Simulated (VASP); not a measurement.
```yaml
crystal:
  lattice:
    - [0.00000, 2.60440, 2.60440]
    - [2.60440, 0.00000, 2.60440]
    - [2.60440, 2.60440, 0.00000]
  atoms:
    - { symbol: Mg, position: [0.01118, 0.98629, 0.00174] }
    - { symbol: S, position: [0.48882, 0.51371, 0.49826] }
```

These are PBE GGA, VASP's PBE PAW potentials (set 64) (plane waves; VASP) values and carry that method's errors. Numerical set-up: 300 eV cut-off, 11×11×11 Γ-centred mesh shifted by (0.5, 0.5, 0.5), Gaussian smearing of 0.050 eV, potentials Mg S.

Problem. Predict the energy per atom (σ→0), largest force.

Solution. 
| Quantity | Result |
|---|---|
| energy per atom (σ→0) | -4.244 eV/atom |
| largest force | 0.256 eV/Å |

The absolute energy has meaning only against runs of the same code, potentials and settings.

The structure comes from a computed database's MgS entry; how it stands against other phases isn't given here. The cell was not relaxed at this level, atoms are displaced from their ideal sites.
